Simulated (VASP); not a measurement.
Calculation: revPBE GGA, VASP's PBE PAW potentials (set 64) (plane waves; VASP).

A VASP calculation is set up with these files.

**INCAR**
```
LASPH  =  .TRUE.
SYSTEM  =  Sb
EDIFFG  =  -0.01   ! ionic stop
LMAXMIX  =  4
ALGO  =  Normal
ISMEAR  =  0   ! Gaussian
LCHARG  =  .FALSE.
ENCUT  =  520   ! plane-wave cut-off (eV)
GGA  =  RE   ! revPBE
PREC  =  Accurate
LREAL  =  .FALSE.   ! projection in real space or not
LWAVE  =  .FALSE.
SIGMA  =  0.05
ISIF  =  3   ! ions, shape and volume
NSW  =  60
IBRION  =  2   ! conjugate gradients
EDIFF  =  1E-6
NELM  =  100   ! most electronic steps
```

### POSCAR
```
Sb
1.0
  4.1074010053  -2.1998777559   0.0224045345
  4.1074010053   2.1998777559   0.0224045345
  2.9094404518   0.0000000000   3.6394864323
Sb
2
Direct
  0.2317545561   0.2317545561   0.2317545561
  0.7682454439   0.7682454439   0.7682454439
```

**KPOINTS**
```
Automatic
0
Gamma
 7 7 7
```

POTCAR, in this order: Sb (PBE.64 set). Program: vasp_std.

The run wrote:

File OUTCAR:
```
 ion  position               nearest neighbor table
   1  0.232  0.232  0.232-   2 2.96   2 2.96   2 2.96   2 3.48   2 3.48   2 3.48
   2  0.768  0.768  0.768-   1 2.96   1 2.96   1 2.96   1 3.48   1 3.48   1 3.48
  LATTYP: Found a trigonal (rhomboedric) cell.
 ALAT       =     4.6594749836
 COS(alpha) =     0.5541864708
 Subroutine PRICEL returns:
 Original cell was already a primitive cell.
 Subroutine GETGRP returns: Found 12 space group operations
The static configuration has the point symmetry D_3d.
The dynamic configuration has the point symmetry D_3d.
 Subroutine INISYM returns: Found 12 space group operations
 Subroutine IBZKPT returns following result:
 Found     44 irreducible k-points:

 Following reciprocal coordinates:
            Coordinates               Weight
  0.000000  0.000000  0.000000      1.000000
  0.142857 -0.000000  0.000000      6.000000
  0.285714  0.000000  0.000000      6.000000
  0.428571 -0.000000  0.000000      6.000000
  0.142857  0.142857  0.000000      6.000000
  0.285714  0.142857  0.000000     12.000000
  0.428571  0.142857  0.000000     12.000000
 -0.428571  0.142857 -0.000000     12.000000
...
```

**OSZICAR**
```
       N       E                     dE             d eps       ncg     rms          rms(c)
DAV:   1     0.362524997646E+02    0.36252E+02   -0.35774E+03   792   0.861E+02
DAV:   2    -0.613920582122E+01   -0.42392E+02   -0.41246E+02  1085   0.118E+02
DAV:   3    -0.765067481744E+01   -0.15115E+01   -0.15048E+01  1009   0.278E+01
DAV:   4    -0.766626171920E+01   -0.15587E-01   -0.15568E-01   925   0.297E+00
DAV:   5    -0.766641604023E+01   -0.15432E-03   -0.15432E-03   923   0.327E-01    0.279E+00
DAV:   6    -0.767115842417E+01   -0.47424E-02   -0.25369E-03   883   0.479E-01    0.168E+00
DAV:   7    -0.767411418647E+01   -0.29558E-02   -0.68595E-03   804   0.762E-01    0.100E-01
DAV:   8    -0.767434982338E+01   -0.23564E-03   -0.27136E-04   900   0.126E-01    0.239E-02
DAV:   9    -0.767441224758E+01   -0.62424E-04   -0.96490E-05   807   0.720E-02    0.562E-03
DAV:  10    -0.767441486947E+01   -0.26219E-05   -0.61473E-06  1001   0.171E-02    0.223E-03
DAV:  11    -0.767441527834E+01   -0.40887E-06   -0.12562E-06   665   0.876E-03
   1 F= -.76744153E+01 E0= -.76744139E+01  d E =-.767442E+01
       N       E                     dE             d eps       ncg     rms          rms(c)
DAV:   1    -0.767475086776E+01   -0.33600E-03   -0.65007E-03   847   0.460E-01    0.608E-02
DAV:   2    -0.767462721786E+01    0.12365E-03   -0.18706E-04   851   0.953E-02    0.353E-02
DAV:   3    -0.767457025216E+01    0.56966E-04   -0.16888E-04   849   0.681E-02    0.949E-03
DAV:   4    -0.767457010347E+01    0.14869E-06   -0.40199E-06   809   0.165E-02
   2 F= -.76745701E+01 E0= -.76745692E+01  d E =-.154825E-03
       N       E                     dE             d eps       ncg     rms          rms(c)
DAV:   1    -0.767457173445E+01   -0.14823E-05   -0.27638E-05   858   0.303E-02    0.436E-03
DAV:   2    -0.767457105339E+01    0.68107E-06   -0.72599E-07   430   0.632E-03
   3 F= -.76745711E+01 E0= -.76745701E+01  d E =-.155775E-03
       N       E                     dE             d eps       ncg     rms          rms(c)
DAV:   1    -0.767457111205E+01    0.62240E-06   -0.27759E-05   884   0.308E-02    0.414E-03
DAV:   2    -0.767457027227E+01    0.83979E-06   -0.90181E-07   466   0.674E-03
   4 F= -.76745703E+01 E0= -.76745693E+01  d E =-.154994E-03
       N       E                     dE             d eps       ncg     rms          rms(c)
DAV:   1    -0.767464350843E+01   -0.72396E-04   -0.20917E-03   812   0.267E-01    0.202E-02
DAV:   2    -0.767463618271E+01    0.73257E-05   -0.56417E-05   841   0.577E-02    0.120E-02
DAV:   3    -0.767463129858E+01    0.48841E-05   -0.19298E-05   978   0.264E-02    0.241E-03
DAV:   4    -0.767463138417E+01   -0.85587E-07   -0.15823E-06   530   0.964E-03
   5 F= -.76746314E+01 E0= -.76746307E+01  d E =-.611119E-04
```

**OUTCAR**
```
------------------------ aborting loop because EDIFF is reached ----------------------------------------
  FORCE on cell =-STRESS in cart. coord.  units (eV):
  Direction    XX          YY          ZZ          XY          YZ          ZX
  --------------------------------------------------------------------------------------
  Total       -0.0148543      0.0112747      0.0084086      0.0000000      0.0000000     -0.0086538
  in kB       -0.3643276      0.2765322      0.2062362      0.0000000      0.0000000     -0.2122497
  external PRESSURE =       0.0394802 kB  Pullay stress =       0.0000000 kB
  volume of cell :       65.32
      direct lattice vectors                 reciprocal lattice vectors
     4.095493600 -2.200761338  0.017923472     0.122512550 -0.227194104 -0.097601897
     4.095493600  2.200761338  0.017923472     0.122512550  0.227194104 -0.097601897
     2.897051886 -0.000000000  3.636458173    -0.001207686  0.000000000  0.275954977
 POSITION                                       TOTAL-FORCE (eV/Angst)
 -----------------------------------------------------------------------------------
      2.56853     -0.00000      0.85069         0.006664     -0.000000      0.002207
      8.51951     -0.00000      2.82162        -0.006664      0.000000     -0.002207
 -----------------------------------------------------------------------------------
    total drift:                               -0.000000     -0.000000     -0.000000
  FREE ENERGIE OF THE ION-ELECTRON SYSTEM (eV)
  ---------------------------------------------------
  free  energy   TOTEN  =        -7.6746313842 eV

  energy  without entropy=       -7.6746300257  energy(sigma->0) =       -7.67463070

 reached required accuracy - stopping structural energy minimisation
```
(Selected blocks of OUTCAR.)

CONTCAR:
```
Sb
   1.00000000000000
     4.0954935996513857   -2.2007613377415134    0.0179234718320820
     4.0954935996513857    2.2007613377415134    0.0179234718320820
     2.8970518859767829   -0.0000000000000000    3.6364581730192400
  Sb
     2
Direct
     0.2316489141002840    0.2316489141002840    0.2316489141002875
     0.7683510858997160    0.7683510858997160    0.7683510858997127
```

File OUTCAR:
```
 val. band max:        6.2670585077   @ k =   0.4286   0.2857   0.2857

 cond. band min:       6.5237342201   @ k =   0.4286  -0.0000   0.0000


 Fermi energy:         6.3953964005

 k-point     1 :       0.0000    0.0000    0.0000
  band No.  band energies     occupation
      1      -5.7505      2.00000
      2       1.2712      2.00000
      3       4.5200      2.00000
      4       4.7594      2.00000
      5       4.7594      2.00000
      6       8.2770      0.00000
      7       8.9424      0.00000
      8       8.9424      0.00000
      9      11.6654      0.00000

 k-point     2 :       0.1429   -0.0000    0.0000
  band No.  band energies     occupation
      1      -5.5424      2.00000
      2       0.5559      2.00000
      3       4.5451      2.00000
      4       4.6952      2.00000
      5       4.9606      2.00000
      6       8.1731      0.00000
      7       8.4593      0.00000
      8       8.5492      0.00000
      9      11.0863      0.00000

 k-point     3 :       0.2857    0.0000    0.0000
  band No.  band energies     occupation
      1      -4.9288      2.00000
      2      -0.9179      2.00000
      3       4.5216      2.00000
      4       4.5827      2.00000
      5       5.4067      2.00000
      6       7.3394      0.00000
      7       7.5982      0.00000
      8       7.7643      0.00000
      9      11.6466      0.00000

 k-point     4 :       0.4286   -0.0000    0.0000
  band No.  band energies     occupation
      1      -3.9775      2.00000
      2      -2.4159      2.00000
      3       4.5218      2.00000
      4       4.5876      2.00000
      5       5.8867      2.00000
      6       6.5237      0.00028
      7       6.8333      0.00000
      8       7.2297      0.00000
      9      13.0690      0.00000

 k-point     5 :       0.1429    0.1429    0.0000
  band No.  band energies     occupation
      1      -5.4907      2.00000
      2       0.4798      2.00000
      3       4.0677      2.00000
...
```

Unless said otherwise, spin-orbit coupling is left out, though it shifts the bands of the heavy elements here.

The compound is Sb in the a7 structure. This run relaxes it. Symmetry was kept, so distortions that lower it aren't found. The start is the result of an earlier pass. The band edges printed are only those on the 7×7×7 mesh, which skips zone-boundary points such as L, where the conduction band dips lowest. Antimony is a semimetal, so the gap between these edges shouldn't be read as its band gap.
